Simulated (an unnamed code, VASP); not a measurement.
# Ta (Ta(221) slab): VASP beside the unnamed code, part 2 of 2

Aim: how closely do two programs agree when they are given the same cell, functional and k mesh? The cell is taken from a series of runs on this material, whose earlier steps may have relaxed, scaled, displaced or heated it; both programs get it as it stands.

VASP 6.6.1 and the unnamed code.

So far: Set-up; VASP: single point, PBE.

## 3. The unnamed code: single point, PBE

Level of this step: the unnamed code beside VASP: Kohn-Sham DFT, plane waves, PBE (unnamed code).

The unnamed code runs on its default PAW (the set named soft_2) files.

The same cell, functional, mesh and smearing now go to the unnamed code, which takes its cutoff from its data sets.

Contents of input.yaml:

```yaml
crystal:
  lattice:
    - [7.42375, 0.0, 0.0]
    - [5.939, 4.45425, 0.0]
    - [0.0, 0.0, 27.72667]
  atoms:
    - { symbol: Ta, position: [0.16667, 0.16667, 0.2705] }
    - { symbol: Ta, position: [0.55556, 0.55556, 0.29045] }
    - { symbol: Ta, position: [0.94444, 0.94444, 0.31041] }
    - { symbol: Ta, position: [0.33333, 0.33333, 0.33037] }
    - { symbol: Ta, position: [0.72222, 0.72222, 0.35032] }
    - { symbol: Ta, position: [0.11111, 0.11111, 0.37028] }
    - { symbol: Ta, position: [0.5, 0.5, 0.39024] }
    - { symbol: Ta, position: [0.88889, 0.88889, 0.41019] }
    - { symbol: Ta, position: [0.27778, 0.27778, 0.43015] }
    - { symbol: Ta, position: [0.66667, 0.66667, 0.45011] }
    - { symbol: Ta, position: [0.05556, 0.05556, 0.47006] }
    - { symbol: Ta, position: [0.44444, 0.44444, 0.49002] }
    - { symbol: Ta, position: [0.83333, 0.83333, 0.50998] }
    - { symbol: Ta, position: [0.22222, 0.22222, 0.52994] }
    - { symbol: Ta, position: [0.61111, 0.61111, 0.54989] }
    - { symbol: Ta, position: [0.0, 0.0, 0.56985] }
    - { symbol: Ta, position: [0.38889, 0.38889, 0.58981] }
    - { symbol: Ta, position: [0.77778, 0.77778, 0.60976] }
    - { symbol: Ta, position: [0.16667, 0.16667, 0.62972] }
    - { symbol: Ta, position: [0.55556, 0.55556, 0.64968] }
    - { symbol: Ta, position: [0.94444, 0.94444, 0.66963] }
    - { symbol: Ta, position: [0.33333, 0.33333, 0.68959] }
    - { symbol: Ta, position: [0.72222, 0.72222, 0.70955] }
    - { symbol: Ta, position: [0.11111, 0.11111, 0.7295] }
kpoints:
  mp_grid: { grid: [5, 5, 1] }
hamiltonian:
  xc: pbe
scf:
  occupations: { method: fermi_dirac, width: 0.1 }
output:
  forces: true
```

The run is started by

```bash
dft run input.yaml --threads 5 --pin off --max-ram 81920MiB --backend cuda --events-out ev --progress --plain --runs-dir out
```

Numbers of over 12 decimals in the logs are rounded to 6 here.

The program printed:

```text
Warning: the atoms were moved onto the symmetric positions of the space group found under crystal.symmetry.tolerance 1.0e-5 (fractional; no operation is sought that the atoms, as they stand in a round, miss by more than twice it, and no atom is moved by as much as it), and the run uses the moved positions. Before a round's move an operation carried an atom to 1.06e-4 Å from where it should land, the largest such dist [...]
Engine: dft, x86_64-unknown-linux-gnu
Pseudopotentials: kind: paw
Pseudopotential: Ta, paw, valence charge 13, recommended cutoff 420 eV (normal), Ta.paw
Functional definition: PBE
  parameter kappa = 0.804
  parameter beta = 0.066725
  exchange = pbe_x(kappa = kappa, mu = beta*pi^2/3)
  correlation = pbe_c(beta = beta)
device memory: the entry about to start is reckoned to put 11.8 GiB on a device that reports 78.6 GiB free
GPU FFT provider: cuFFT
GPU libraries: cuBLAS 13.8.2, cuFFT 12.4.0, cuSOLVER 12.3.4
Crystal: 24 atoms, lattice volume = 916.844 Å³
Basis set: ecut = 420 eV, 17929 PW (Γ), exchange–correlation on 100×100×384 points (8 copies of the dense FFT grid, shifted against one another)
Bands: 188, of which v1, the nominal top of the filled ones, is band 156 counted from 1 (155 counted from 0)
Symmetry: 4 space group operations
Space group: C2/m (ITA 12), of the structure as read, at distance tolerance 9.7e-5 Å
k-points: 9 of 25
Non-local potential: Ta, projectors of the file, l = 0: 3, l = 1: 2, l = 2: 2, l = 3: 1
PAW form: soft (Blöchl's): semilocal exchange-correlation on the pseudo side does not see the compensation charge
PAW one-centre angular grid: Ta, 590 points (default); XC on 64 Gauss nodes
Initial density: superposition of atomic densities (neutral atoms: chi_scale 0, normalization atom), corrected by the library's trained network
Initial wavefunctions: pseudopotential atomic-orbital guess
GPU buffer pool allocated for 480000 grid points (all kernels)
GPU transforms: local potential and band sums: pruned to the plane-wave sphere, on 50×50×192
Functional: x = pbe(κ = 0.804, μ = 0.219515), c = pbe(β = 0.066725)
SCF iter   1: F=—  HF=-238362.892293 eV  |F-HF|=—  |Δ(HF+E_count)|=         —  Δρ=7.36e-3  dr2=1.86e1  ethr=1.77e-3  ⟨swp⟩=10.9  Hψ=8346  notcnv=0
preconditioner: auto → LDOS  [metal: Δε(μ)=0.010 eV  Ē_g=3.623 eV  σ=0.100 eV  W_gap=0.02  n_scr=188 (ndim 8)  ℏωp=13.4 eV  f_vac=0.445  D(μ)=32.70/eV (n_scr^D=230)  β→1.0]
SCF iter   2: F=—  HF=-238362.585389 eV  |F-HF|=—  |Δ(HF+E_count)|=   3.07e-1  Δρ=1.74e-3  dr2=5.35e-2  ethr=1.77e-3  ⟨swp⟩=2.7  Hψ=2052  notcnv=0  defer=2
SCF iter   3: F=—  HF=-238362.591752 eV  |F-HF|=—  |Δ(HF+E_count)|=   6.36e-3  Δρ=6.27e-4  dr2=1.72e-2  ethr=1.72e-5  ⟨swp⟩=3.4  Hψ=3988  notcnv=0  defer=4
SCF iter   4: F=—  HF=-238362.592106 eV  |F-HF|=—  |Δ(HF+E_count)|=   3.54e-4  Δρ=1.35e-4  dr2=2.74e-4  ethr=5.50e-6  ⟨swp⟩=2.4  Hψ=2557  notcnv=0  defer=4
SCF iter   5: F=—  HF=-238362.588944 eV  |F-HF|=—  |Δ(HF+E_count)|=   3.16e-3  Δρ=5.19e-5  dr2=5.61e-5  ethr=8.77e-8  ⟨swp⟩=2.3  Hψ=2980  notcnv=0  defer=4
SCF iter   6: F=—  HF=-238362.590598 eV  |F-HF|=—  |Δ(HF+E_count)|=   1.65e-3  Δρ=2.22e-5  dr2=1.05e-5  ethr=1.80e-8  ⟨swp⟩=2.4  Hψ=3237  notcnv=0  defer=4
SCF iter   7: F=—  HF=-238362.590599 eV  |F-HF|=—  |Δ(HF+E_count)|=   1.25e-6  Δρ=4.95e-6  dr2=6.68e-7  ethr=3.35e-9  ⟨swp⟩=2.2  Hψ=2574  notcnv=0  defer=4
SCF iter   8: F=-238362.590599 eV  HF=-238362.590599 eV  |F-HF|=3.76e-8  |Δ(HF+E_count)|=   1.64e-7  Δρ=1.54e-6  dr2=3.39e-8  ethr=3.21e-11  ⟨swp⟩=6.0  Hψ=6702  notcnv=0
SCF 1 converged in 8 iterations: F = -238362.590599 eV  dr2 = 3.39e-8
  greatest PAW one-centre occupation: 0.999 electrons in one spin orbital (limit 2), on the Ta atom at site 20 (counted from 0), in its partial waves of l = 0
SCF converged after 8 iterations
Free energy (F): -238362.590599 eV
Harris-Foulkes:  -238362.590599 eV  (|F-HF|=3.76e-8)
Internal energy: -238361.472061 eV  (E = F + TS)
E sigma→0 (E₀):  -238362.031330 eV
Entropy (-TS):   -1.118538 eV (-46.606 meV/atom)
Fermi energy:    6.899585 eV
--- Per-component energies (eV) ---
  E_band       = -6181.842638
  E_kinetic    = 8740.381766
  E_local      = -345921.610939  (includes V_loc(G=0)·N_el)
  E_nonlocal   = 353.317741
  E_hartree    = 169107.844261
  E_xc         = -5219.873533
  E_vxc        = -4866.189435  (∫ρ·V_xc dr)
  E_paw        = -201513.775433  (= ΣΔE_a)
  E_vpaw       = -2703.400862  (= ΣTr[D̂ρ^β])
  E_aug_tail   = 0.003336  (compensation charges beyond the density's cutoff)
  E_ewald      = 136092.240740
  E_smearing   = -1.118538  (= −TS)
  E_closure    = 0.000000  (closes the sum)
  Σ components = -238362.590599   (vs F -238362.590599, Δ=0.00e0)
--- Forces (eV/Å), atoms counted from 1 ---
  atom   1  Ta    -0.46578945    -0.15526315     1.99350557
  atom   2  Ta    -0.12132246    -0.04044082     0.70077697
  atom   3  Ta     0.60400358     0.20133453    -0.04268437
  atom   4  Ta    -0.11710749    -0.03903583     0.14268990
  atom   5  Ta    -0.06347337    -0.02115779    -1.05801425
  atom   6  Ta     0.16167215     0.05389072    -0.71516749
  atom   7  Ta     0.08051498     0.02683833    -0.41644692
  atom   8  Ta     0.05443631     0.01814544    -0.24550646
  atom   9  Ta    -0.09443396    -0.03147799    -0.26705881
  atom  10  Ta    -0.01711371    -0.00570457    -0.01908473
  atom  11  Ta    -0.06767408    -0.02255803     0.02625903
  atom  12  Ta    -0.06487883    -0.02162628    -0.13638301
  atom  13  Ta     0.06487883     0.02162628     0.13638301
  atom  14  Ta     0.06767408     0.02255803    -0.02625903
  atom  15  Ta     0.01711371     0.00570457     0.01908473
  atom  16  Ta     0.09443396     0.03147799     0.26705881
  atom  17  Ta    -0.05443631    -0.01814544     0.24550646
  atom  18  Ta    -0.08051498    -0.02683833     0.41644692
  atom  19  Ta    -0.16167215    -0.05389072     0.71516749
  atom  20  Ta     0.06347337     0.02115779     1.05801425
  atom  21  Ta     0.11710749     0.03903583    -0.14268990
  atom  22  Ta    -0.60400358    -0.20133453     0.04268437
  atom  23  Ta     0.12132246     0.04044082    -0.70077697
  atom  24  Ta     0.46578945     0.15526315    -1.99350557
  max |Σ_I F_I| component: 2.22e-16 eV/Å
```

Elapsed: 2.1 s, on 1 × NVIDIA H100 80GB HBM3 with 5 threads of AMD EPYC 7R13 (Zen 3), shared host; peak memory 1.2 GiB.

## 4. Comparison

Known differences besides the potentials themselves: the data sets hold 312 valence electrons in the unnamed code (on its default PAW (the set named soft_2) files) and 264 in VASP; the cutoff is 420 eV in the unnamed code and 400 eV in VASP. Total energies have different zeros and are not compared.

Forces on 8 of the 24 atoms, those with the largest forces and the largest differences (eV/Å; atoms numbered as in POSCAR):

```
atom         unnamed x, y, z            VASP x, y, z
 Ta1   -0.466, -0.155, 1.994   -0.468, -0.156, 1.996
 Ta5  -0.063, -0.021, -1.058  -0.067, -0.022, -1.061
 Ta6    0.162, 0.054, -0.715    0.160, 0.053, -0.726
Ta19   -0.162, -0.054, 0.715   -0.160, -0.053, 0.726
Ta20     0.063, 0.021, 1.058     0.067, 0.022, 1.061
Ta21    0.117, 0.039, -0.143    0.121, 0.040, -0.137
Ta23    0.121, 0.040, -0.701    0.116, 0.039, -0.699
Ta24    0.466, 0.155, -1.994    0.468, 0.156, -1.996
```

The forces differ by 2.9 meV/Å r.m.s., which is 0.6 % of the r.m.s. force of 0.448 eV/Å (both taken over all components). Where the cell holds vacuum, a pressure given here is an average over it and none of the material.

## 5. Outcome

| Quantity | Value |
| --- | --- |
| r.m.s. force difference (single point, PBE) | 0.64 % of the r.m.s. force |

The r.m.s. force difference is 0.64 % of the r.m.s. force (single point, PBE), within the 3 % picked in this series as the mark of a large difference. The data sets hold unlike numbers of valence electrons (312 in the unnamed code and 264 in VASP), so part of the differences may come from the potentials. VASP runs on this material, other cells and data sets included, that failed, so that no pair exists: relaxation of the atoms, PBE (timeout). Such differences can come from data sets, numerical settings and the points named under the comparisons, not from the functional's error against experiment.

[Lines on the potential files, build, host, timing and source positions are cut from VASP's logs without a mark.]

[Logs are printed without paths, hosts, clocks, repeated set-up lines and the standing remarks that a program may print on its own settings, such as how far it seeks lower states.]

[Hosts, paths, dates, database ids (printed as entryN), source tags and the programs' standing remarks are cut or masked in the printed files.]

[VASP runs that did not converge can be left out without a line of their own.]
